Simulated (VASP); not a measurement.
Calculation: r2SCAN meta-GGA, VASP's PBE PAW potentials (set 64) (plane waves; VASP).

Input for VASP

**KPOINTS**
```
Automatic mesh
0
Gamma
13 13 4
```

**INCAR**
```
SYSTEM = C
PREC = Accurate
ENCUT = 520
EDIFF = 1E-6
NELM = 100
ALGO = Normal
LREAL = .FALSE.
LASPH = .TRUE.
ISMEAR = 1
SIGMA = 0.1
METAGGA = R2SCAN
LMIXTAU = .TRUE.
LWAVE = .FALSE.
LCHARG = .FALSE.
IBRION = 2
ISIF = 3
NSW = 60
EDIFFG = -0.02
```

File POSCAR:
```
C
1.0
  1.2291113542  -2.1288828216   0.0000000000
  1.2291113542   2.1288828216   0.0000000000
  0.0000000000   0.0000000000   6.9508186680
C
4
direct
  0.0000000000   0.0000000000   0.2500000000
  0.0000000000   0.0000000000   0.7500000000
  0.3333330000   0.6666670000   0.2500000000
  0.6666670000   0.3333330000   0.7500000000
```

POTCAR, in this order: C (PBE.64 set). Program: vasp_std.

Output of the run:

**OSZICAR**
```
       N       E                     dE             d eps       ncg     rms          rms(c)
DAV:   1     0.449024675664E+02    0.44902E+02   -0.84347E+03  1512   0.125E+03
DAV:   2    -0.416807326646E+02   -0.86583E+02   -0.78493E+02  2128   0.235E+02
DAV:   3    -0.454809560237E+02   -0.38002E+01   -0.37695E+01  1920   0.498E+01
DAV:   4    -0.455278693194E+02   -0.46913E-01   -0.46868E-01  1904   0.636E+00
DAV:   5    -0.455288902550E+02   -0.10209E-02   -0.10203E-02  1868   0.898E-01    0.826E+00
DAV:   6    -0.416111027660E+02    0.39178E+01   -0.20526E+00  1776   0.107E+01    0.604E+00
DAV:   7    -0.379533129641E+02    0.36578E+01   -0.34716E-01  1748   0.646E+00    0.132E+00
DAV:   8    -0.394803454067E+02   -0.15270E+01   -0.11583E+00  1644   0.895E+00    0.136E+00
DAV:   9    -0.403017304920E+02   -0.82139E+00   -0.12204E-01  1780   0.332E+00    0.739E-01
DAV:  10    -0.401138439394E+02    0.18789E+00   -0.15821E-02  1636   0.152E+00    0.617E-01
DAV:  11    -0.395234768621E+02    0.59037E+00   -0.21210E-01  1608   0.459E+00    0.212E-01
DAV:  12    -0.397236764150E+02   -0.20020E+00   -0.42817E-02  1560   0.245E+00    0.154E-01
DAV:  13    -0.397237281097E+02   -0.51695E-04   -0.27287E-04  1972   0.154E-01    0.146E-01
DAV:  14    -0.397528756979E+02   -0.29148E-01   -0.81934E-03  1528   0.110E+00    0.181E-01
DAV:  15    -0.397527730321E+02    0.10267E-03   -0.70909E-05  1944   0.702E-02    0.162E-01
DAV:  16    -0.397542597033E+02   -0.14867E-02   -0.49119E-04  1636   0.277E-01    0.394E-02
DAV:  17    -0.397545699377E+02   -0.31023E-03   -0.76389E-04  1512   0.305E-01    0.350E-01
DAV:  18    -0.397547117400E+02   -0.14180E-03   -0.84130E-05  1760   0.103E-01    0.362E-01
DAV:  19    -0.397548133523E+02   -0.10161E-03   -0.22042E-05  1648   0.683E-02    0.308E-01
DAV:  20    -0.397550054222E+02   -0.19207E-03   -0.46346E-05  1668   0.743E-02    0.198E-01
DAV:  21    -0.397550296687E+02   -0.24247E-04   -0.49548E-06  1916   0.257E-02    0.154E-01
DAV:  22    -0.397550558066E+02   -0.26138E-04   -0.63241E-06  1664   0.283E-02    0.112E-01
DAV:  23    -0.397550606987E+02   -0.48921E-05   -0.92567E-07  1328   0.110E-02    0.706E-02
DAV:  24    -0.397550606364E+02    0.62289E-07   -0.17802E-06  1588   0.163E-02
   1 F= -.39755061E+02 E0= -.39755099E+02  d E =-.397551E+02
       N       E                     dE             d eps       ncg     rms          rms(c)
DAV:   1    -0.397555555576E+02   -0.49486E-03   -0.17929E-02  1512   0.116E+00    0.857E-02
DAV:   2    -0.397551833646E+02    0.37219E-03   -0.44415E-04  1692   0.176E-01    0.488E-02
DAV:   3    -0.397550083675E+02    0.17500E-03   -0.49099E-04  1724   0.181E-01    0.859E-03
DAV:   4    -0.397551054868E+02   -0.97119E-04   -0.51306E-05  1636   0.878E-02    0.682E-03
DAV:   5    -0.397550559936E+02    0.49493E-04   -0.37030E-05  1584   0.795E-02    0.570E-03
DAV:   6    -0.397551222696E+02   -0.66276E-04   -0.15158E-05  1560   0.490E-02    0.155E-03
DAV:   7    -0.397551228733E+02   -0.60370E-06   -0.28699E-07  1276   0.706E-03
   2 F= -.39755123E+02 E0= -.39755161E+02  d E =-.622368E-04
       N       E                     dE             d eps       ncg     rms          rms(c)
DAV:   1    -0.397551847413E+02   -0.62472E-04   -0.22545E-03  1516   0.411E-01    0.279E-02
DAV:   2    -0.397551437569E+02    0.40984E-04   -0.49349E-05  1732   0.574E-02    0.169E-02
DAV:   3    -0.397551262573E+02    0.17500E-04   -0.55248E-05  1732   0.588E-02    0.326E-03
DAV:   4    -0.397551314136E+02   -0.51564E-05   -0.48836E-06  1648   0.278E-02    0.291E-03
DAV:   5    -0.397551306796E+02    0.73403E-06   -0.40644E-06  1572   0.254E-02
   3 F= -.39755131E+02 E0= -.39755169E+02  d E =-.700432E-04
```

File OUTCAR:
```
------------------------ aborting loop because EDIFF is reached ----------------------------------------
  FORCE on cell =-STRESS in cart. coord.  units (eV):
  Direction    XX          YY          ZZ          XY          YZ          ZX
  --------------------------------------------------------------------------------------
  Total        0.0689978      0.0689978      0.0730506      0.0000000      0.0000000      0.0000000
  in kB        3.0387538      3.0387523      3.2172421      0.0000000      0.0000000      0.0000000
  external PRESSURE =       3.0982494 kB  Pullay stress =       0.0000000 kB
  volume of cell :       36.38
      direct lattice vectors                 reciprocal lattice vectors
     1.228568583 -2.127942715  0.000000000     0.406977687 -0.234968731  0.000000000
     1.228568583  2.127942715  0.000000000     0.406977687  0.234968731 -0.000000000
     0.000000000  0.000000000  6.957626778     0.000000000  0.000000000  0.143727169
 POSITION                                       TOTAL-FORCE (eV/Angst)
 -----------------------------------------------------------------------------------
      0.00000      0.00000      1.73941         0.000000     -0.000000     -0.000000
      0.00000      0.00000      5.21822        -0.000000      0.000000      0.000000
      1.22857      0.70932      1.73941         0.000000     -0.000000     -0.000000
      1.22857     -0.70932      5.21822        -0.000000      0.000000     -0.000000
 -----------------------------------------------------------------------------------
    total drift:                                0.000000     -0.000000      0.000000
  FREE ENERGIE OF THE ION-ELECTRON SYSTEM (eV)
  ---------------------------------------------------
  free  energy   TOTEN  =       -39.7551306796 eV

  energy  without entropy=      -39.7552457748  energy(sigma->0) =      -39.75516904

 reached required accuracy - stopping structural energy minimisation
```
(Selected blocks of OUTCAR.)

CONTCAR:
```
C
   1.00000000000000
     1.2285685830230297   -2.1279427149964447    0.0000000000000000
     1.2285685830230297    2.1279427149964447    0.0000000000000000
     0.0000000000000000    0.0000000000000000    6.9576267777581000
  C
     4
Direct
     0.0000000000000000    0.0000000000000000    0.2500000000000000
     0.0000000000000000    0.0000000000000000    0.7500000000000000
     0.3333330000000032    0.6666669999999968    0.2500000000000000
     0.6666669999999968    0.3333330000000032    0.7500000000000000
```

### OUTCAR
```
 val. band max:        3.9309233000   @ k =   0.3077   0.3077   0.0000

 cond. band min:       4.9343078891   @ k =   0.3077   0.3077   0.0000


 Fermi energy:         4.0049153444

 k-point     1 :       0.0000    0.0000    0.0000
  band No.  band energies     occupation
      1     -16.5677      2.00000
      2     -16.3451      2.00000
      3      -4.5243      2.00000
      4      -2.8520      2.00000
      5       1.1561      2.00000
      6       1.1562      2.00000
      7       1.1692      2.00000
      8       1.1693      2.00000
      9       8.4926      0.00000
     10      13.0766      0.00000
     11      13.0767      0.00000
     12      13.1158      0.00000

 k-point     2 :       0.0769   -0.0000    0.0000
  band No.  band energies     occupation
      1     -16.4182      2.00000
      2     -16.1974      2.00000
      3      -4.3435      2.00000
      4      -2.6800      2.00000
      5       0.5462      2.00000
      6       0.5692      2.00000
      7       0.8399      2.00000
      8       0.8594      2.00000
      9       8.6720      0.00000
     10      13.1407      0.00000
     11      13.2044      0.00000
     12      13.7157      0.00000

 k-point     3 :       0.1538   -0.0000    0.0000
  band No.  band energies     occupation
      1     -15.9710      2.00000
      2     -15.7559      2.00000
      3      -3.8044      2.00000
      4      -2.1687      2.00000
      5      -1.0128      2.00000
      6      -0.9694      2.00000
      7       0.0812      2.00000
      8       0.1092      2.00000
      9       9.2117      0.00000
     10      13.0990      0.00000
     11      13.2350      0.00000
     12      14.6773      0.00000

 k-point     4 :       0.2308   -0.0000    0.0000
  band No.  band energies     occupation
      1     -15.2307      2.00000
      2     -15.0251      2.00000
      3      -3.0513      2.00000
      4      -2.9843      2.00000
      5      -2.9183      2.00000
      6      -1.3349      2.00000
...
```

The compound is C in the graphite structure. This run relaxes it. Symmetry was kept, so distortions that lower it aren't found. The start is the result of an earlier pass. The gap of about 1 eV between the printed band edges is an artefact of the mesh: 13 × 13 points miss K (1/3, 1/3, 0), where the bands meet, and graphite is a semimetal. A pressure of about 3 kB is left at the end, so the soft interlayer spacing isn't tightly converged.
